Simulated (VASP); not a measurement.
# A VASP 6.6.1 single-point calculation on KH

INCAR

```
NBANDS = 12
ISMEAR = -1
PREC = Accurate
LWAVE = .FALSE.
EDIFF = 1E-7
LCHARG = .FALSE.
GGA = PE
IBRION = -1
NELM = 70
LASPH = .TRUE.
ISIF = 2
SIGMA = 0.02
ALGO = Damped
LREAL = .FALSE.
ENCUT = 520
NSW = 0
TIME = 2
```

KPOINTS

```
KPOINTS created by Atomic Simulation Environment
0
Gamma
6 6 6
0 0 0
```

POSCAR

```
K  H
 1.0000000000000000
    -0.1191000000000000    3.0638000000000001    3.1633000000000000
     3.0708000000000002   -0.1117000000000000    3.1558999999999999
     3.0148000000000001    3.0004000000000000   -0.0557000000000000
 K   H
   1   1
Cartesian
  5.9457571500000004  5.8706438299999997  6.1541123700000000
  1.3987593400000000  1.5447121100000001  1.6094049500000001
```

The recommended PBE PAW datasets give the neutral cell 10 valence electrons.

Command

```
mpirun -np 1 vasp_std
```

**Question.** How does this run end, and what does it give?

**Answer.** It didn't converge.

OSZICAR

```
N       E                     dE             d eps       ncg     rms           ort
DAV:   1     0.940271121207E+02    0.94027E+02   -0.43163E+03  1344   0.751E+02
DAV:   2     0.383717559092E+01   -0.90190E+02   -0.84461E+02  1344   0.229E+02
DAV:   3    -0.446339827661E+01   -0.83006E+01   -0.82198E+01  1344   0.754E+01
DAV:   4    -0.534696338633E+01   -0.88357E+00   -0.87638E+00  1344   0.248E+01
DAV:   5    -0.545754570311E+01   -0.11058E+00   -0.10977E+00  1344   0.807E+00
SDA:   6    -0.408514257503E+01    0.13724E+01   -0.29858E+01  1344   0.149E+01   0.000E+00
DMP:   7    -0.282156168413E+01    0.12636E+01   -0.11141E+02  1344   0.557E+01  -0.261E+01
DMP:   8     0.822299201503E+01    0.11045E+02   -0.13439E+03  1344   0.672E+02  -0.162E+02
DMP:   9     0.802075213451E+02    0.71985E+02   -0.71790E+03  1344   0.359E+03  -0.844E+02
DMP:  10     0.164592155847E+03    0.84385E+02   -0.16420E+04  1344   0.821E+03  -0.227E+03
...
DMP:  62     0.129629172794E+03    0.14135E+02   -0.69587E+03  1344   0.348E+03  -0.276E+03
DMP:  63     0.119892854375E+03   -0.97363E+01   -0.28499E+03  1344   0.142E+03  -0.853E+02
DMP:  64     0.129506413806E+03    0.96136E+01   -0.67209E+03  1344   0.336E+03  -0.255E+03
DMP:  65     0.122668842424E+03   -0.68376E+01   -0.28995E+03  1344   0.145E+03  -0.875E+02
DMP:  66     0.130253895757E+03    0.75851E+01   -0.70302E+03  1344   0.352E+03  -0.272E+03
DMP:  67     0.125709314209E+03   -0.45446E+01   -0.29756E+03  1344   0.149E+03  -0.908E+02
DMP:  68     0.132269123781E+03    0.65598E+01   -0.70346E+03  1344   0.352E+03  -0.263E+03
DMP:  69     0.128543279054E+03   -0.37258E+01   -0.30535E+03  1344   0.153E+03  -0.942E+02
DMP:  70     0.134308242322E+03    0.57650E+01   -0.81343E+03  1344   0.407E+03  -0.313E+03
   1 F= 0.13430824E+03 E0= 0.13430848E+03  d E =-.477170E-03
```

Standard output (part)

```
POSCAR found type information on POSCAR K H
 POSCAR found :  2 types and       2 ions
 LDA part: xc-table for (Slater+PW92), standard interpolation
 POSCAR, INCAR and KPOINTS ok, starting setup
 WAVECAR not read
 entering main loop
 final diagonalization occupied
|     The electronic self-consistency was not achieved in the given           |
|     number of steps (NELM). The forces and other quantities evaluated       |
|     might not be reliable so examine the results carefully. If you find     |
|     spurious results, we suggest increasing NELM, if you were close to      |
|     convergence or switching to a different ALGO or adjusting the           |
|     density mixing parameters otherwise.                                    |
```

The fault: damping step far too long.

Run time: the VASP run behind this (2 atoms in its input) lasted 87 s of wall time on one MPI rank of Intel Xeon 6975P-C. The host was shared, so the time is rough.
